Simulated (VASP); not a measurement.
Level of theory: PBEsol GGA, VASP's PBE PAW potentials (set 64) (plane waves; VASP).

VASP ran on this input.

File KPOINTS:
```
Automatic mesh
0
Gamma
4 6 6
0 0 0
```

### POSCAR
```
Ge
5.6637120
  0.9999999173   0.0000000000   0.0000000000
  0.0000000000   0.7190469204   0.0000000000
  0.0000000000   0.0000000000   0.7077709988
Ge
4
Cartesian
  0.9986740801   0.0000000000   0.0000000000
  0.2513258165   0.0000000000   0.3538854994
  0.4986741215   0.3595234602   0.3538854994
  0.7513257752   0.3595234602   0.0000000000
```

### INCAR
```
! general
SYSTEM  = Ge
PREC    = Accurate
ENCUT   = 400
LREAL   = .False.
LASPH   = .True.

! electronic loop
EDIFF   = 1E-6
NELM    = 100
ALGO    = Normal
LMAXMIX = 4

! smearing
ISMEAR  = 0
SIGMA   = 0.05

! functional
GGA     = PS

! ions
ISIF    = 2

! output
LWAVE   = .True.
LCHARG  = .False.
LORBIT  = 11
```

File KPOINTS_OPT:
```
k-points along high-symmetry lines
15
Line-mode
Reciprocal
  0.000000   0.000000   0.000000 ! GAMMA
  0.500000   0.500000   0.000000 ! S

  0.000000   0.000000   0.000000 ! GAMMA
  0.000000   0.000000   0.500000 ! Z

  0.000000   0.000000   0.000000 ! GAMMA
  0.500000   0.000000   0.000000 ! X

  0.000000   0.000000   0.000000 ! GAMMA
  0.000000   0.500000   0.000000 ! Y

  0.000000   0.000000   0.000000 ! GAMMA
  0.500000   0.000000   0.500000 ! U

  0.000000   0.000000   0.000000 ! GAMMA
  0.000000   0.500000   0.500000 ! T

  0.500000   0.500000   0.000000 ! S
  0.500000   0.500000   0.500000 ! R

  0.000000   0.000000   0.500000 ! Z
  0.500000   0.500000   0.500000 ! R
```

POTCAR, in this order: Ge_d (PBE.64 set). Program: vasp_std.

Output

OUTCAR:
```
 ion  position               nearest neighbor table
   1  0.999  0.000  0.000-   2 2.46   2 2.46   4 2.47   4 2.47
   2  0.251  0.000  0.500-   1 2.46   1 2.46   3 2.47   3 2.47
   3  0.499  0.500  0.500-   4 2.46   4 2.46   2 2.47   2 2.47
   4  0.751  0.500  0.000-   3 2.46   3 2.46   1 2.47   1 2.47
  LATTYP: Found a simple orthorhombic cell.
 ALAT       =     4.0086110989
 B/A-ratio  =     1.0159315960
 C/A-ratio  =     1.4128862571
 Subroutine PRICEL returns following result:
  LATTYP: Found a body centered orthorhombic cell.
 ALAT       =     4.0086110989
 B/A-ratio  =     1.0159315960
 C/A-ratio  =     1.4128862571
 Subroutine GETGRP returns: Found  8 space group operations
The static configuration has the point symmetry C_2v.
 The point group associated with its full space group is D_2h.
The dynamic configuration has the point symmetry C_2v.
 Subroutine INISYM returns: Found  8 space group operations
 Subroutine IBZKPT returns following result:
 Found     48 irreducible k-points:

 Following reciprocal coordinates:
            Coordinates               Weight
  0.000000  0.000000  0.000000      1.000000
  0.250000  0.000000  0.000000      2.000000
  0.500000  0.000000  0.000000      1.000000
  0.000000  0.166667  0.000000      2.000000
  0.250000  0.166667  0.000000      4.000000
  0.500000  0.166667  0.000000      2.000000
  0.000000  0.333333  0.000000      2.000000
  0.250000  0.333333  0.000000      4.000000
  0.500000  0.333333  0.000000      2.000000
  0.000000  0.500000  0.000000      1.000000
  0.250000  0.500000  0.000000      2.000000
  0.500000  0.500000  0.000000      1.000000
  0.000000  0.000000  0.166667      2.000000
  0.250000  0.000000  0.166667      4.000000
  0.500000  0.000000  0.166667      2.000000
  0.000000  0.166667  0.166667      4.000000
  0.250000  0.166667  0.166667      8.000000
  0.500000  0.166667  0.166667      4.000000
  0.000000  0.333333  0.166667      4.000000
  0.250000  0.333333  0.166667      8.000000
  0.500000  0.333333  0.166667      4.000000
  0.000000  0.500000  0.166667      2.000000
  0.250000  0.500000  0.166667      4.000000
  0.500000  0.500000  0.166667      2.000000
  0.000000  0.000000  0.333333      2.000000
  0.250000  0.000000  0.333333      4.000000
  0.500000  0.000000  0.333333      2.000000
  0.000000  0.166667  0.333333      4.000000
  0.250000  0.166667  0.333333      8.000000
  0.500000  0.166667  0.333333      4.000000
  0.000000  0.333333  0.333333      4.000000
  0.250000  0.333333  0.333333      8.000000
  0.500000  0.333333  0.333333      4.000000
  0.000000  0.500000  0.333333      2.000000
  0.250000  0.500000  0.333333      4.000000
  0.500000  0.500000  0.333333      2.000000
  0.000000  0.000000  0.500000      1.000000
  0.250000  0.000000  0.500000      2.000000
  0.500000  0.000000  0.500000      1.000000
  0.000000  0.166667  0.500000      2.000000
   k-points           NKPTS =     48   k-points in BZ     NKDIM =     48   number of bands    NBANDS=     33
   number of dos      NEDOS =    301   number of ions     NIONS =      4
   total plane-waves  NPLWV =  31360
   dimension x,y,z NGX =    40 NGY =   28 NGZ =   28
   dimension x,y,z NGXF=    80 NGYF=   56 NGZF=   56
   ions per type =               4
   PREC   = accura    normal or accurate (medium, high low for compatibility)
   ISTART =      0    job   : 0-new  1-cont  2-samecut
   ICHARG =      2    charge: 1-file 2-atom 10-const
   ISPIN  =      1    spin polarized calculation?
   LNONCOLLINEAR =      F non collinear calculations
...
```

File OSZICAR:
```
       N       E                     dE             d eps       ncg     rms          rms(c)
DAV:   1     0.450941415953E+03    0.45094E+03   -0.25236E+04  3569   0.405E+03
DAV:   2     0.568580767781E+02   -0.39408E+03   -0.38874E+03  3168   0.767E+02
DAV:   3    -0.164846540079E+02   -0.73343E+02   -0.72695E+02  3625   0.204E+02
DAV:   4    -0.199214889283E+02   -0.34368E+01   -0.34302E+01  3459   0.536E+01
DAV:   5    -0.199939909328E+02   -0.72502E-01   -0.72475E-01  3748   0.851E+00    0.451E+00
DAV:   6    -0.198055916247E+02    0.18840E+00   -0.96207E-02  3986   0.301E+00    0.258E+00
DAV:   7    -0.197081537069E+02    0.97438E-01   -0.14391E-01  3389   0.293E+00    0.199E-01
DAV:   8    -0.197104504906E+02   -0.22968E-02   -0.17287E-02  3673   0.151E+00    0.937E-02
DAV:   9    -0.197108193951E+02   -0.36890E-03   -0.42166E-04  3924   0.129E-01    0.332E-02
DAV:  10    -0.197108711992E+02   -0.51804E-04   -0.83163E-05  3921   0.102E-01    0.803E-03
DAV:  11    -0.197108749716E+02   -0.37724E-05   -0.75978E-06  2980   0.210E-02    0.184E-03
DAV:  12    -0.197108752972E+02   -0.32562E-06   -0.84785E-07  2384   0.993E-03
   1 F= -.19710875E+02 E0= -.19710634E+02  d E =-.482011E-03
       N       E                     dE             ncg
       N       E                     dE             ncg
       N       E                     dE             ncg
```

### OUTCAR
```
------------------------ aborting loop because EDIFF is reached ----------------------------------------
  FORCE on cell =-STRESS in cart. coord.  units (eV):
  Direction    XX          YY          ZZ          XY          YZ          ZX
  --------------------------------------------------------------------------------------
  Total       -0.5770064     -1.0189813     -0.1820859      0.0000000      0.0000000      0.0000000
  in kB       -9.9985676    -17.6572625     -3.1552469      0.0000000      0.0000000      0.0000000
  external PRESSURE =     -10.2703590 kB  Pullay stress =       0.0000000 kB
  volume of cell :       92.46
      direct lattice vectors                 reciprocal lattice vectors
     5.663711532  0.000000000  0.000000000     0.176562665  0.000000000  0.000000000
     0.000000000  4.072474671  0.000000000     0.000000000  0.245550944  0.000000000
     0.000000000  0.000000000  4.008611099     0.000000000  0.000000000  0.249462962
 POSITION                                       TOTAL-FORCE (eV/Angst)
 -----------------------------------------------------------------------------------
      5.65620      0.00000      0.00000        -0.005410     -0.000000     -0.000000
      1.42344      0.00000      2.00431         0.005410      0.000000      0.000000
      2.82435      2.03624      2.00431        -0.005410     -0.000000     -0.000000
      4.25529      2.03624      0.00000         0.005410     -0.000000      0.000000
 -----------------------------------------------------------------------------------
    total drift:                               -0.000000     -0.000000     -0.000000
  FREE ENERGIE OF THE ION-ELECTRON SYSTEM (eV)
  ---------------------------------------------------
  free  energy   TOTEN  =       -19.7108752972 eV

  energy  without entropy=      -19.7103932858  energy(sigma->0) =      -19.71063429

 total charge

# of ion       s       p       d       tot
------------------------------------------
    1        1.133   1.236  10.020  12.389
    2        1.133   1.236  10.020  12.389
    3        1.133   1.236  10.020  12.389
    4        1.133   1.236  10.020  12.389
--------------------------------------------------
tot          4.530   4.944  40.081  49.555
```
(Selected blocks of OUTCAR.)

### OUTCAR
```
 val. band max:        4.5656177798   @ k =   0.0000   0.0000   0.0000

 cond. band min:       4.6343849481   @ k =   0.5000   0.0000   0.5000


 Fermi energy:         4.6343713838

 k-point     1 :       0.0000    0.0000    0.0000
  band No.  band energies     occupation
      1     -20.0992      2.00000
      2     -20.0921      2.00000
      3     -20.0698      2.00000
      4     -20.0635      2.00000
      5     -20.0587      2.00000
      6     -20.0313      2.00000
      7     -20.0276      2.00000
      8     -20.0140      2.00000
      9     -20.0105      2.00000
     10     -19.9176      2.00000
     11     -19.9175      2.00000
     12     -19.8720      2.00000
     13     -19.8642      2.00000
     14     -19.8371      2.00000
     15     -19.8250      2.00000
     16     -19.8243      2.00000
     17     -19.8199      2.00000
     18     -19.8132      2.00000
     19     -19.7832      2.00000
     20     -19.7757      2.00000
     21      -7.9775      2.00000
     22      -4.1661      2.00000
     23      -4.1035      2.00000
     24       1.5119      2.00000
     25       1.7026      2.00000
     26       4.4579      2.00000
     27       4.5656      1.94818
     28       4.7023      0.05453
     29       4.7160      0.02099
     30       5.1797      0.00000
     31       5.4363      0.00000
     32       7.1356      0.00000
     33       7.1669      0.00000

 k-point     2 :       0.2500    0.0000    0.0000
  band No.  band energies     occupation
      1     -20.0953      2.00000
      2     -20.0879      2.00000
      3     -20.0747      2.00000
      4     -20.0704      2.00000
      5     -20.0645      2.00000
      6     -20.0489      2.00000
      7     -20.0190      2.00000
      8     -20.0088      2.00000
      9     -19.9633      2.00000
     10     -19.9588      2.00000
     11     -19.9162      2.00000
     12     -19.8768      2.00000
     13     -19.8595      2.00000
     14     -19.8288      2.00000
     15     -19.8283      2.00000
...
```

The compound is Ge in the diamond structure. This cell is a strained bulk cell, stretched mainly along its second axis (4.07 Å, against 4.01 Å along the third), and stress remains along all three axes. The cell's 56 electrons would fill 28 bands, but at Γ the 28th band (4.7023 eV) lies above the conduction band minimum printed for (0.5, 0, 0.5) (4.6344 eV) and is nearly empty. The bands overlap and the run is metallic, so the printed band edges are no measure of germanium's gap. Real germanium is a semiconductor, whose gap PBEsol all but closes.
